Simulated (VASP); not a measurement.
# LaSi2Ni2 (I4/mmm) in VASP: single point with r2SCAN

Aim: the single point of LaSi2Ni2 with r2SCAN.

All numbers are computed with VASP 6.6.1; they aren't measurements. Logs are shortened: lines on timing, memory, paths and dates and some standing lists are left out, and cuts for length are marked.

**1. The cell of the first run**

It takes space group I4/mmm (No. 139, tetragonal). Conventional cell: a = 4.008 Å, b = 4.008 Å, c = 10.034 Å, α = 90.00°, β = 90.00°, γ = 90.00°. Within 3.2 Å of Si (site symmetry 4mm) lie 4 Ni at 2.35 Å and 1 Si at 2.55 Å and 4 La at 3.11 Å. Within 3.3 Å of Ni (site symmetry -4m2) lie 4 Si at 2.35 Å and 4 Ni at 2.83 Å and 4 La at 3.21 Å. Within 4.1 Å of La (site symmetry 4/mmm) lie 10 Si at 3.11 to 3.74 Å and 8 Ni at 3.21 Å and 4 La at 4.01 Å.

**2. Single point, r2SCAN**

Input file POSCAR:

```
LaSi2Ni2
1.0
    0.0000000000      4.0083620000      0.0000000000
    4.0083620000      0.0000000000      0.0000000000
    2.0041810000      2.0041810000     -5.0168160000
Si Ni La
2 2 1
Direct
    0.3730000000      0.3730000000      0.2540000000
    0.6270000000      0.6270000000      0.7460000000
    0.7500000000      0.2500000000      0.5000000000
    0.2500000000      0.7500000000      0.5000000000
    0.0000000000      0.0000000000      0.0000000000
```

Input file INCAR.step1:

```
SYSTEM = LaSi2Ni2
ALGO = Normal ; EDIFF = 1E-4
ENCUT = 520 ; GGA = PE
ISMEAR = -1 ; LASPH = .TRUE.
LCHARG = .FALSE. ; LREAL = .FALSE.
LWAVE = .TRUE. ; NBANDS = 28
NELM = 80 ; PREC = Accurate
SIGMA = 0.1
```

Input file INCAR.step2:

```
SYSTEM = LaSi2Ni2
ALGO = Normal ; EDIFF = 1E-6
ENCUT = 520 ; ISIF = 2
ISMEAR = -1 ; ISTART = 1
LASPH = .TRUE. ; LCHARG = .FALSE.
LMIXTAU = .TRUE. ; LREAL = .FALSE.
LWAVE = .FALSE. ; METAGGA = R2SCAN
NBANDS = 28 ; NELM = 80
PREC = Accurate ; SIGMA = 0.1
```

Input file KPOINTS:

```
k-points
0
G
  9 9 9
  0 0 0
```

Potentials or basis: VASP PAW PBE potentials, release 64 (Si, Ni, La).

Run with:

```sh
$ cat potpaw_PBE.64/Si/POTCAR potpaw_PBE.64/Ni/POTCAR potpaw_PBE.64/La/POTCAR > POTCAR
$ cp INCAR.step1 INCAR
$ mpirun -np 1 vasp_std > vasp.out
$ cp INCAR.step2 INCAR
$ mpirun -np 1 vasp_std > vasp.out
```

OUTCAR:

```text
SYSTEM = LaSi2Ni2
   EDIFF = 1E-6
   ENCUT = 520
   ISIF = 2
   ISMEAR = -1
   ISTART = 1
   LASPH = .TRUE.
   LREAL = .FALSE.
   METAGGA = R2SCAN
   NELM = 80
   PREC = Accurate

 ion  position               nearest neighbor table
   1  0.373  0.373  0.254-   4 2.35   3 2.35   3 2.35   4 2.35   2 2.55   5 3.11   5 3.11   5 3.11
                             5 3.11
   2  0.627  0.627  0.746-   4 2.35   3 2.35   3 2.35   4 2.35   1 2.55   5 3.11   5 3.11   5 3.11
                             5 3.11
   3  0.750  0.250  0.500-   1 2.35   2 2.35   2 2.35   1 2.35   4 2.83   4 2.83   4 2.83   4 2.83
                             5 3.21   5 3.21   5 3.21   5 3.21
   4  0.250  0.750  0.500-   1 2.35   2 2.35   2 2.35   1 2.35   3 2.83   3 2.83   3 2.83   3 2.83
                             5 3.21   5 3.21   5 3.21   5 3.21
   5  0.000  0.000  0.000-   1 3.11   2 3.11   2 3.11   2 3.11   1 3.11   1 3.11   2 3.11   1 3.11
                             4 3.21   3 3.21   4 3.21   3 3.21   3 3.21   4 3.21   4 3.21   3 3.21

  LATTYP: Found a body centered tetragonal cell.
 ALAT       =     4.0083620000
 C/A-ratio  =     2.5031751124

  Lattice vectors:

 A1 = (  -2.0041810000,   2.0041810000,   5.0168160000)
 A2 = (   2.0041810000,  -2.0041810000,   5.0168160000)
 A3 = (   2.0041810000,   2.0041810000,  -5.0168160000)

Analysis of symmetry for initial positions (statically):
=====================================================================
 Subroutine PRICEL returns:
 Original cell was already a primitive cell.

 Routine SETGRP: Setting up the symmetry group for a
 body centered tetragonal supercell.

 Subroutine GETGRP returns: Found 16 space group operations
 (whereof 16 operations were pure point group operations)
 out of a pool of 16 trial point group operations.

The static configuration has the point symmetry D_4h.

Analysis of symmetry for dynamics (positions and initial velocities):
=====================================================================
 Subroutine PRICEL returns:
 Original cell was already a primitive cell.

 Routine SETGRP: Setting up the symmetry group for a
 body centered tetragonal supercell.

 Subroutine GETGRP returns: Found 16 space group operations
 (whereof 16 operations were pure point group operations)
 out of a pool of 16 trial point group operations.

The dynamic configuration has the point symmetry D_4h.

 Subroutine INISYM returns: Found 16 space group operations
 (whereof 16 operations are pure point group operations),
 and found     1 'primitive' translations

----------------------------------------------------------------------------------------

                                     Primitive cell

  volume of cell :      80.6050

  direct lattice vectors                    reciprocal lattice vectors
     0.000000000  4.008362000  0.000000000     0.000000000  0.249478465  0.099664807
     4.008362000  0.000000000  0.000000000     0.249478465  0.000000000  0.099664807
     2.004181000  2.004181000 -5.016816000     0.000000000  0.000000000 -0.199329615

  length of vectors
     4.008362000  4.008362000  5.762111222     0.268649546  0.268649546  0.199329615

  position of ions in fractional coordinates (direct lattice)
     0.373000000  0.373000000  0.254000000
     0.627000000  0.627000000  0.746000000
     0.750000000  0.250000000  0.500000000
     0.250000000  0.750000000  0.500000000
     0.000000000  0.000000000  0.000000000

  ion indices of the primitive-cell ions
   primitive index   ion index
                 1           1
                 2           2
                 3           3
                 4           4
                 5           5

----------------------------------------------------------------------------------------

 KPOINTS: k-points

Automatic generation of k-mesh.
 Grid dimensions read from file:
 generate k-points for:    9    9    9

 Generating k-lattice:

  Cartesian coordinates                     Fractional coordinates (reciprocal lattice)
     0.000000000  0.027719829  0.011073867     0.111111111  0.000000000  0.000000000
     0.027719829  0.000000000  0.011073867     0.000000000  0.111111111  0.000000000
     0.000000000  0.000000000 -0.022147735     0.000000000  0.000000000  0.111111111

  Length of vectors
     0.029849950  0.029849950  0.022147735

  Shift w.r.t. Gamma in fractional coordinates (k-lattice)
     0.000000000  0.000000000  0.000000000

 Subroutine IBZKPT returns following result:
 ===========================================

 Found     75 irreducible k-points:

 Following reciprocal coordinates:
            Coordinates               Weight
  0.000000  0.000000  0.000000      1.000000
  0.111111  0.000000  0.000000      8.000000
  0.222222  0.000000  0.000000      8.000000
  0.333333  0.000000  0.000000      8.000000
  0.444444  0.000000  0.000000      8.000000
  0.111111  0.111111  0.000000      8.000000
[... 16 lines left out ...]
 -0.333333  0.333333  0.000000      4.000000
  0.444444  0.444444  0.000000      8.000000
 [... further k-points ...]
   k-points           NKPTS =     75   k-points in BZ     NKDIM =     75   number of bands    NBANDS=     28
   number of dos      NEDOS =    301   number of ions     NIONS =      5
   total plane-waves  NPLWV =  43200
   dimension x,y,z NGX =    30 NGY =   30 NGZ =   48
   dimension x,y,z NGXF=    60 NGYF=   60 NGZF=   96
   ions per type =               2   2   1
   NGX,Y,Z   is equivalent  to a cutoff of  12.44, 12.44, 13.85 a.u.
   NGXF,Y,Z  is equivalent  to a cutoff of  24.88, 24.88, 27.70 a.u.
 SYSTEM =  LaSi2Ni2
   PREC   = accura    normal or accurate (medium, high low for compatibility)
   ISTART =      1    job   : 0-new  1-cont  2-samecut
   ICHARG =      0    charge: 1-file 2-atom 10-const
   ISPIN  =      1    spin polarized calculation?
   LNONCOLLINEAR =      F non collinear calculations
   LSORBIT =      F    spin-orbit coupling
   LASPH  =      T    aspherical Exc in radial PAW
   ENCUT  =  520.0 eV  38.22 Ry    6.18 a.u.   7.45  7.45 10.71*2*pi/ulx,y,z
   NELM   =     80;   NELMIN=  2; NELMDL=  0     # of ELM steps
   EDIFF  = 0.1E-05   stopping-criterion for ELM
   LREAL  =      F    real-space projection
   EDIFFG = 0.1E-04   stopping-criterion for IOM
   NSW    =      0    number of steps for IOM
   IBRION =     -1    ionic relax: 0-MD 1-quasi-New 2-CG
   NFREE  =      0    steps in history (QN), initial steepest desc. (CG)
   ISIF   =      2    stress and relaxation
   ISYM   =      2    0-nonsym 1-usesym 2-fastsym
   POTIM  = 0.5000    time-step for ionic-motion
   TEBEG  =    0.0;   TEEND  =   0.0 temperature during run
   PSTRESS=    0.0 pullay stress
   NELECT =      39.0000    total number of electrons
   NUPDOWN=      -1.0000    fix difference up-down
   EMIN   =  10.00;   EMAX   =-10.00  energy-range for DOS
   EFERMI =   0.00;   METHOD = LEGACY
   ISMEAR =    -1;   SIGMA  =   0.10  broadening in eV -4-tet -1-fermi 0-gaus
   EFERMI_NEDOS =   21; number of points for ismear=-14 and -15
   IALGO  =     38    algorithm
   IMIX   =      4    mixing-type and parameters
     AMIX     =   0.40;   BMIX     =  1.00
     AMIX_MAG =   1.60;   BMIX_MAG =  1.00
  volume/ion in A,a.u.               =      16.12       108.79
  Fermi-wavevector in a.u.,A,eV,Ry     =   1.285215  2.428704 22.473788  1.651777
  Thomas-Fermi vector in A             =   2.417362
   LORBIT       =      0    0 simple, 1 ext, 2 COOP (PROOUT), +10 PAW based schemes
   METAGGA = R2SCAN    functional components
   LHFCALC =     F    Hartree Fock is set to
   AEXX    =    0.0000 exact exchange contribution
   IVDW    =     0    specifies the selected vdW correction
   LEPSILON=     F    determine dielectric tensor
   LRPA    =     F    only Hartree local field effects (RPA)
 non-spin polarized calculation
  energy-cutoff  :      520.00
  volume of cell :       80.61
 maximum number of plane-waves:      2203
 NGX is ok and might be reduce to    30
   NGX = 15   NGY = 15   NGZ = 21

 number of electron      38.9999970 magnetization

 Free energy of the ion-electron system (eV)
  ---------------------------------------------------
  ext. energy  EPLUGINS =         0.00000000
  ---------------------------------------------------
  free energy    TOTEN  =       -75.05791042 eV

  energy without entropy =      -74.92632229  energy(sigma->0) =      -74.99211635

 E-fermi :   9.3487     XC(G=0): -12.2053

 val. band max:        9.3370970534   @ k =   0.4444   0.3333   0.1111
 cond. band min:       9.3508977907   @ k =  -0.2222  -0.3333   0.1111
 fundamental gap:      0.0138007374
 Fermi energy:         9.3486814052

 k-point     1 :       0.0000    0.0000    0.0000
  band No.  band energies     occupation
      1     -23.5979      2.00000
      2      -7.1022      2.00000
      3      -6.8586      2.00000
      4      -6.8586      2.00000
      5      -1.4637      2.00000
      6       2.6667      2.00000
[... 20 lines left out ...]
     27      12.9515      0.00000
     28      13.0607      0.00000

 k-point     2 :       0.1111    0.0000    0.0000
  band No.  band energies     occupation
      1     -23.5931      2.00000
      2      -7.0964      2.00000
      3      -6.9535      2.00000
      4      -6.8490      2.00000
      5      -1.2754      2.00000
      6       2.4937      2.00000
[... 20 lines left out ...]
     27      12.9468      0.00000
     28      13.0076      0.00000

 k-point     3 :       0.2222    0.0000    0.0000
  band No.  band energies     occupation
      1     -23.5808      2.00000
      2      -7.1814      2.00000
      3      -7.0764      2.00000
      4      -6.8246      2.00000
      5      -0.7731      2.00000
      6       2.1437      2.00000
[... 20 lines left out ...]
     27      12.9366      0.00000
     28      12.9841      0.00000

 k-point     4 :       0.3333    0.0000    0.0000
  band No.  band energies     occupation
      1     -23.5669      2.00000
      2      -7.4126      2.00000
      3      -7.0565      2.00000
      4      -6.7966      2.00000
      5      -0.0972      2.00000
      6       1.7298      2.00000
[... 578 lines left out ...]
     27      12.9135      0.00000
     28      12.9738      0.00000

 k-point    23 :      -0.3333    0.3333    0.0000
  band No.  band energies     occupation
      1     -23.5385      2.00000
      2      -7.3067      2.00000
      3      -7.2127      2.00000
      4      -6.9800      2.00000
      5       0.0985      2.00000
      6       2.3388      2.00000
[... 20 lines left out ...]
     27      12.8916      0.00000
     28      12.9370      0.00000

 k-point    24 :       0.4444    0.4444    0.0000
  band No.  band energies     occupation
      1     -23.5216      2.00000
      2      -7.3379      2.00000
      3      -7.3220      2.00000
      4      -6.9543      2.00000
      5       0.1580      2.00000
      6       2.1964      2.00000
[... 20 lines left out ...]
     27      12.9368      0.00000
     28      12.9934      0.00000

 [... further k-points ...]
[... 5 lines left out ...]
  --------------------------------------------------------------------------------------
  -------------------------------------------------------------------------------------
  Total        1.2716676      1.2716676     -1.7407075     -0.0000000      0.0000000      0.0000000
  in kB       25.2768036     25.2768036    -34.5998590     -0.0000000      0.0000000      0.0000000
  external PRESSURE =       5.3179161 kB  Pullay stress =       0.0000000 kB

 VOLUME and BASIS-vectors are now :
 -----------------------------------------------------------------------------
  energy-cutoff  :      520.00
  volume of cell :       80.61
      direct lattice vectors                 reciprocal lattice vectors
     0.000000000  4.008362000  0.000000000     0.000000000  0.249478465  0.099664807
     4.008362000  0.000000000  0.000000000     0.249478465  0.000000000  0.099664807
     2.004181000  2.004181000 -5.016816000     0.000000000  0.000000000 -0.199329615

 POSITION                                       TOTAL-FORCE (eV/Angst)
 -----------------------------------------------------------------------------------
      2.00418      2.00418     -1.27427        -0.000000     -0.000000     -0.718410
      4.00836      4.00836     -3.74254        -0.000000     -0.000000      0.718410
      2.00418      4.00836     -2.50841         0.000000      0.000000     -0.000000
      4.00836      2.00418     -2.50841        -0.000000      0.000000     -0.000000
      0.00000      0.00000      0.00000        -0.000000     -0.000000     -0.000000
 -----------------------------------------------------------------------------------
    total drift:                               -0.000000     -0.000000     -0.000000

  FREE ENERGIE OF THE ION-ELECTRON SYSTEM (eV)
  ---------------------------------------------------
  free  energy   TOTEN  =       -75.0579104162 eV

  energy  without entropy=      -74.9263222889  energy(sigma->0) =      -74.99211635
```

Wall time 7.7 min (1 thread of Intel Xeon 6975P-C (Granite Rapids), shared host); peak memory 0.34 GiB.

What came out:

```yaml
Free_energy: -75.0579 eV
Pressure: 0.5 GPa
Largest_force: 0.718 eV/Å
Band_gap_on_the_k_mesh: zero (an odd number of electrons rules out a gap without spin polarisation)
```

Forces on the atoms (eV/Å):
```
Si   0.000  0.000 -0.718
Si   0.000  0.000  0.718
Ni   0.000  0.000  0.000
Ni   0.000  0.000  0.000
La   0.000  0.000  0.000
```

Stress tensor (GPa, compression positive):
```
 2.53  0.00  0.00
 0.00  2.53  0.00
 0.00  0.00 -3.46
```

Caveat: the stress differs along the axes, from -3 to 3 GPa; the PAW data sets were made with another functional, which shifts forces and pressure a little; spin-orbit coupling is left out, which moves the levels of the heavy elements; an odd number of electrons without spin polarisation forces a metal; a magnetic or distorted state may lie lower. Spin polarisation is off, so any magnetic state and its effect on volume and gap are missing.
